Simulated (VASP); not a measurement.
All values below come from PBE GGA with D3 dispersion (Becke-Johnson damping), VASP's PBE PAW potentials (set 64) (plane waves; VASP).

Input for VASP

**KPOINTS**
```
Automatic mesh
0
Gamma
8 8 8
0 0 0
```

**INCAR**
```
! general
SYSTEM  = EuS
PREC    = Accurate
ENCUT   = 520
LREAL   = .False.
LASPH   = .True.

! electronic loop
EDIFF   = 1E-7
NELM    = 100   ! most electronic steps
ALGO    = Normal   ! blocked Davidson
LMAXMIX = 6   ! l cut-off of mixed one-centre charges

! smearing
ISMEAR  = 0   ! Gaussian
SIGMA   = 0.05   ! width (eV)

! functional
GGA     = PE   ! PBE
IVDW    = 12   ! D3, Becke-Johnson

! ions
ISIF    = 2

! output
LWAVE   = .False.
LCHARG  = .False.
```

**POSCAR**
```
EuS
1
    0.0000000000     2.8703796841     2.8703796841
    2.8703796841     0.0000000000     2.8703796841
    2.8703796841     2.8703796841     0.0000000000
Eu S
1 1
Direct
  0.0000000000   0.0000000000   0.0000000000
  0.5000000000   0.5000000000   0.5000000000
```

POTCAR, in this order: Eu_2 S (PBE.64 set). Program: vasp_std.

The resulting files:

### OUTCAR
```
 ion  position               nearest neighbor table
   1  0.000  0.000  0.000-   2 2.87   2 2.87   2 2.87   2 2.87   2 2.87   2 2.87
   2  0.500  0.500  0.500-   1 2.87   1 2.87   1 2.87   1 2.87   1 2.87   1 2.87
  LATTYP: Found a face centered cubic cell.
 ALAT       =     5.7407593682
 Subroutine PRICEL returns:
 Original cell was already a primitive cell.
 Subroutine GETGRP returns: Found 48 space group operations
The static configuration has the point symmetry O_h .
The dynamic configuration has the point symmetry O_h .
 Subroutine INISYM returns: Found 48 space group operations
 Subroutine IBZKPT returns following result:
 Found     29 irreducible k-points:

 Following reciprocal coordinates:
            Coordinates               Weight
  0.000000  0.000000  0.000000      1.000000
  0.125000  0.000000  0.000000      8.000000
  0.250000  0.000000  0.000000      8.000000
  0.375000  0.000000  0.000000      8.000000
  0.500000  0.000000  0.000000      4.000000
  0.125000  0.125000  0.000000      6.000000
  0.250000  0.125000  0.000000     24.000000
  0.375000  0.125000  0.000000     24.000000
  0.500000  0.125000  0.000000     24.000000
...
```

File OSZICAR:
```
       N       E                     dE             d eps       ncg     rms          rms(c)
DAV:   1     0.777741803179E+02    0.77774E+02   -0.59991E+03   646   0.114E+03
DAV:   2    -0.343798030691E+01   -0.81212E+02   -0.76383E+02   925   0.304E+02
DAV:   3    -0.107197054503E+02   -0.72817E+01   -0.71367E+01  1039   0.743E+01
DAV:   4    -0.108438481259E+02   -0.12414E+00   -0.12380E+00   996   0.832E+00
DAV:   5    -0.108469129939E+02   -0.30649E-02   -0.30630E-02  1047   0.123E+00    0.161E+01
DAV:   6    -0.105725359544E+02    0.27438E+00   -0.81503E-01  1028   0.570E+00    0.110E+01
DAV:   7    -0.105903506176E+02   -0.17815E-01   -0.19356E-01  1089   0.304E+00    0.287E+00
DAV:   8    -0.105895779735E+02    0.77264E-03   -0.30328E-02  1036   0.122E+00    0.118E-01
DAV:   9    -0.105898845165E+02   -0.30654E-03   -0.79261E-04   811   0.249E-01    0.104E-01
DAV:  10    -0.105901713038E+02   -0.28679E-03   -0.42765E-04   810   0.156E-01    0.678E-02
DAV:  11    -0.105901651659E+02    0.61379E-05   -0.53993E-05  1084   0.596E-02    0.191E-02
DAV:  12    -0.105901658654E+02   -0.69948E-06   -0.25867E-06   822   0.135E-02    0.162E-02
DAV:  13    -0.105901660456E+02   -0.18025E-06   -0.39125E-07   892   0.622E-03    0.384E-03
DAV:  14    -0.105901660825E+02   -0.36901E-07   -0.12755E-07   680   0.301E-03
   1 F= -.11330770E+02 E0= -.11330770E+02  d E =-.965805E-14
```

OUTCAR:
```
------------------------ aborting loop because EDIFF is reached ----------------------------------------
 Edisp (eV)   -0.74060
  FORCE on cell =-STRESS in cart. coord.  units (eV):
  Direction    XX          YY          ZZ          XY          YZ          ZX
  --------------------------------------------------------------------------------------
  Total       0.60548     0.60548     0.60548     0.00000     0.00000    -0.00000
  in kB      20.50976    20.50976    20.50976     0.00000     0.00000    -0.00000
  external pressure =       20.51 kB  Pullay stress =        0.00 kB
  volume of cell :       47.30
      direct lattice vectors                 reciprocal lattice vectors
     0.000000000  2.870379684  2.870379684    -0.174192983  0.174192983  0.174192983
     2.870379684  0.000000000  2.870379684     0.174192983 -0.174192983  0.174192983
     2.870379684  2.870379684  0.000000000     0.174192983  0.174192983 -0.174192983
  FREE ENERGIE OF THE ION-ELECTRON SYSTEM (eV)
  ---------------------------------------------------
  free  energy   TOTEN  =       -11.3307698003 eV

  energy  without entropy=      -11.3307698003  energy(sigma->0) =      -11.33076980
```
(Selected blocks of OUTCAR.)

The 4f electrons are frozen in the core of the lanthanide potential, so 4f levels, which can set the real gap, and their magnetism are missing.

The compound is EuS in the rock salt structure. This cell is one point of a volume scan, at 0.97 of the reference volume.
